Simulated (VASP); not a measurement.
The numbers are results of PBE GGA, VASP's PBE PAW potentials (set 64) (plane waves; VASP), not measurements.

Input for VASP

**POSCAR**
```
Ir(111) slab
1
    2.7377969643     0.0000000000     0.0000000000
   -1.3688984821     2.3710016018     0.0000000000
    0.0000000000     0.0000000000    26.3013438851
Ir
5
Direct
  0.6666670000   0.3333330000   0.3321100645
  0.3333330000   0.6666670000   0.4152669499
  0.0000000000   0.0000000000   0.5000000000
  0.6666670000   0.3333330000   0.5847330501
  0.3333330000   0.6666670000   0.6678899355
```

KPOINTS:
```
kpoints
0
G
  12 12 1
0 0 0
```

### INCAR
```
SYSTEM=Ir(111) slab
PREC=Normal; ENCUT=400; LREAL=.FALSE.
LASPH=.TRUE.
EDIFF=1E-6; NELM=100; NELMIN=4
ALGO=Normal; LMAXMIX=6
ISMEAR=1; SIGMA=0.1
GGA=PE
LWAVE=.FALSE.; LCHARG=.FALSE.; LORBIT=11
LVHAR=.TRUE.
DIPOL=0.5 0.5 0.5
LDIPOL=.TRUE.; IDIPOL=3
```

POTCAR, in this order: Ir (PBE.64 set). Program: vasp_std. Read from the step before: WAVECAR.

Output

### OUTCAR
```
 ion  position               nearest neighbor table
   1  0.667  0.333  0.332-   2 2.70   2 2.70   2 2.70
   2  0.333  0.667  0.415-   1 2.70   1 2.70   1 2.70   3 2.73   3 2.73   3 2.73
   3  0.000  0.000  0.500-   2 2.73   4 2.73   2 2.73   4 2.73   4 2.73   2 2.73
   4  0.667  0.333  0.585-   5 2.70   5 2.70   5 2.70   3 2.73   3 2.73   3 2.73
   5  0.333  0.667  0.668-   4 2.70   4 2.70   4 2.70
  LATTYP: Found a hexagonal cell.
 ALAT       =     2.7377969643
 C/A-ratio  =     9.6067547112
 Subroutine PRICEL returns:
 Original cell was already a primitive cell.
 Subroutine GETGRP returns: Found 12 space group operations
The static configuration has the point symmetry D_3d.
The dynamic configuration has the point symmetry D_3d.
 Subroutine INISYM returns: Found 12 space group operations
 Subroutine IBZKPT returns following result:
 Found     19 irreducible k-points:

 Following reciprocal coordinates:
            Coordinates               Weight
  0.000000  0.000000  0.000000      1.000000
  0.083333  0.000000  0.000000      6.000000
  0.166667 -0.000000  0.000000      6.000000
  0.250000 -0.000000  0.000000      6.000000
  0.333333 -0.000000  0.000000      6.000000
  0.416667  0.000000  0.000000      6.000000
  0.500000 -0.000000  0.000000      3.000000
  0.083333  0.083333  0.000000      6.000000
  0.166667  0.083333  0.000000     12.000000
  0.250000  0.083333  0.000000     12.000000
  0.333333  0.083333  0.000000     12.000000
  0.416667  0.083333  0.000000     12.000000
  0.166667  0.166667  0.000000      6.000000
  0.250000  0.166667  0.000000     12.000000
  0.333333  0.166667  0.000000     12.000000
  0.416667  0.166667  0.000000      6.000000
  0.250000  0.250000  0.000000      6.000000
  0.333333  0.250000  0.000000     12.000000
  0.333333  0.333333  0.000000      2.000000
   k-points           NKPTS =     19   k-points in BZ     NKDIM =     19   number of bands    NBANDS=     27
   number of dos      NEDOS =    301   number of ions     NIONS =      5
   total plane-waves  NPLWV =  27440
   dimension x,y,z NGX =    14 NGY =   14 NGZ =  140
   dimension x,y,z NGXF=    28 NGYF=   28 NGZF=  280
   ions per type =               5
   PREC   = normal    normal or accurate (medium, high low for compatibility)
   ISTART =      1    job   : 0-new  1-cont  2-samecut
   ICHARG =      0    charge: 1-file 2-atom 10-const
   ISPIN  =      1    spin polarized calculation?
   LNONCOLLINEAR =      F non collinear calculations
   LSORBIT =      F    spin-orbit coupling
   INIWAV =      1    electr: 0-lowe 1-rand  2-diag
   ENCUT  =  400.0 eV  29.40 Ry    5.42 a.u.   4.46  4.46 42.89*2*pi/ulx,y,z
   NELM   =    100;   NELMIN=  4; NELMDL=  0     # of ELM steps
   EDIFF  = 0.1E-05   stopping-criterion for ELM
   LREAL  =      F    real-space projection
   NLSPLINE    = F    spline interpolate recip. space projectors
   LMAXMIX     =    6 max onsite mixed and CHGCAR
   VOSKOWN=      0    Vosko Wilk Nusair interpolation
   EDIFFG = 0.1E-04   stopping-criterion for IOM
   NSW    =      0    number of steps for IOM
   NBLOCK =      1;   KBLOCK =      1    inner block; outer block
   IBRION =     -1    ionic relax: 0-MD 1-quasi-New 2-CG
   NFREE  =      0    steps in history (QN), initial steepest desc. (CG)
   ISIF   =      2    stress and relaxation
   ISYM   =      2    0-nonsym 1-usesym 2-fastsym
   TEIN   =    0.0    initial temperature
   TEBEG  =    0.0;   TEEND  =   0.0 temperature during run
   SMASS  =  -3.00    Nose mass-parameter (am)
   PSTRESS=    0.0 pullay stress
   NELECT =      45.0000    total number of electrons
   EFERMI =   0.00;   METHOD = LEGACY
   ISMEAR =     1;   SIGMA  =   0.10  broadening in eV -4-tet -1-fermi 0-gaus
   IALGO  =     38    algorithm
   LDIAG  =      T    sub-space diagonalisation (order eigenvalues)
...
```

OSZICAR:
```
       N       E                     dE             d eps       ncg     rms          rms(c)
DAV:   1    -0.424180140519E+02   -0.42418E+02   -0.21477E-02  1897   0.110E+00    0.593E-01
DAV:   2    -0.425315764482E+02   -0.11356E+00   -0.81128E-01  1881   0.720E+00    0.324E+00
DAV:   3    -0.424136367464E+02    0.11794E+00   -0.53565E-01  1926   0.579E+00    0.267E-01
DAV:   4    -0.424138542877E+02   -0.21754E-03   -0.95395E-03  1524   0.610E-01    0.115E-01
DAV:   5    -0.424138014094E+02    0.52878E-04   -0.12150E-03  1633   0.212E-01    0.147E-02
DAV:   6    -0.424138153139E+02   -0.13904E-04   -0.11628E-04  1324   0.726E-02    0.209E-02
DAV:   7    -0.424138166675E+02   -0.13536E-05   -0.14887E-05   840   0.149E-02    0.158E-02
DAV:   8    -0.424138169761E+02   -0.30861E-06   -0.15480E-05  1027   0.254E-02    0.182E-03
DAV:   9    -0.424138176663E+02   -0.69019E-06   -0.20260E-06   633   0.961E-03
   1 F= -.42413818E+02 E0= -.42413428E+02  d E =-.117008E-02
```

File OUTCAR:
```
------------------------ aborting loop because EDIFF is reached ----------------------------------------
  FORCE on cell =-STRESS in cart. coord.  units (eV):
  Direction    XX          YY          ZZ          XY          YZ          ZX
  --------------------------------------------------------------------------------------
  Total       -3.5663991     -3.5663988      0.0268994     -0.0000000      0.0000000      0.0000000
  in kB      -33.4679801    -33.4679767      0.2524305     -0.0000000      0.0000000      0.0000000
  external PRESSURE =     -22.2278421 kB  Pullay stress =       0.0000000 kB
  volume of cell :      170.73
      direct lattice vectors                 reciprocal lattice vectors
     2.737796964  0.000000000  0.000000000     0.365257181  0.210881342  0.000000000
    -1.368898482  2.371001602  0.000000000     0.000000000  0.421762684  0.000000000
     0.000000000  0.000000000 26.301343885     0.000000000  0.000000000  0.038020871
 POSITION                                       TOTAL-FORCE (eV/Angst)
 -----------------------------------------------------------------------------------
      1.36890      0.79033      8.73494        -0.000000     -0.000000     -0.001575
     -0.00000      1.58067     10.92208         0.000000      0.000000     -0.002392
      0.00000      0.00000     13.15067        -0.000000      0.000000     -0.000000
      1.36890      0.79033     15.37927        -0.000000      0.000000      0.002392
     -0.00000      1.58067     17.56640         0.000000      0.000000      0.001575
 -----------------------------------------------------------------------------------
    total drift:                                0.000000      0.000000      0.000000
  FREE ENERGIE OF THE ION-ELECTRON SYSTEM (eV)
  ---------------------------------------------------
  free  energy   TOTEN  =       -42.4138176663 eV

  energy  without entropy=      -42.4126475823  energy(sigma->0) =      -42.41342764

 total charge

# of ion       s       p       d       tot
------------------------------------------
    1        0.661   0.567   6.889   8.118
    2        0.659   0.713   6.947   8.319
    3        0.663   0.715   6.944   8.323
    4        0.659   0.713   6.947   8.319
    5        0.661   0.567   6.889   8.118
--------------------------------------------------
tot          3.305   3.275  34.617  41.196
```
(Selected blocks of OUTCAR.)

**OUTCAR**
```
 val. band max:        0.9924010757   @ k =   0.1667   0.1667   0.0000

 cond. band min:       1.0525585599   @ k =   0.0833   0.0000   0.0000


 Fermi energy:         1.0069312386

 k-point     1 :       0.0000    0.0000    0.0000
  band No.  band energies     occupation
      1      -9.4383      2.00000
      2      -8.4427      2.00000
      3      -7.1756      2.00000
      4      -6.5953      2.00000
      5      -6.5340      2.00000
      6      -2.9192      2.00000
      7      -2.7908      2.00000
      8      -2.7154      2.00000
      9      -2.7154      2.00000
     10      -2.5104      2.00000
     11      -2.5104      2.00000
     12      -2.4716      2.00000
     13      -2.4716      2.00000
     14      -2.3650      2.00000
     15      -1.9381      2.00000
     16      -1.9381      2.00000
     17      -1.8501      2.00000
     18      -1.8501      2.00000
     19      -1.5038      2.00000
     20      -0.1067      2.00000
     21      -0.1067      2.00000
     22      -0.0352      2.00000
     23      -0.0352      2.00000
     24       0.5197      2.00000
     25       0.5197      2.00000
     26       0.6462      2.00000
     27       1.2686     -0.00135

 k-point     2 :       0.0833    0.0000    0.0000
  band No.  band energies     occupation
      1      -9.1765      2.00000
      2      -8.1886      2.00000
      3      -6.9191      2.00000
      4      -6.3441      2.00000
      5      -6.2725      2.00000
      6      -3.2162      2.00000
      7      -3.0781      2.00000
      8      -2.8749      2.00000
      9      -2.5981      2.00000
     10      -2.5589      2.00000
     11      -2.5202      2.00000
     12      -2.3664      2.00000
     13      -2.3458      2.00000
     14      -2.2573      2.00000
     15      -1.9984      2.00000
     16      -1.9204      2.00000
     17      -1.7781      2.00000
     18      -1.7214      2.00000
     19      -1.6439      2.00000
     20      -0.4458      2.00000
     21      -0.3755      2.00000
...
```

Unless said otherwise, spin-orbit coupling is left out, though it shifts the bands of the heavy elements here.

The cell is a thin slab with vacuum, built from Ir (fcc): (111) face. VASP warned that the highest band is occupied, so more bands are needed.
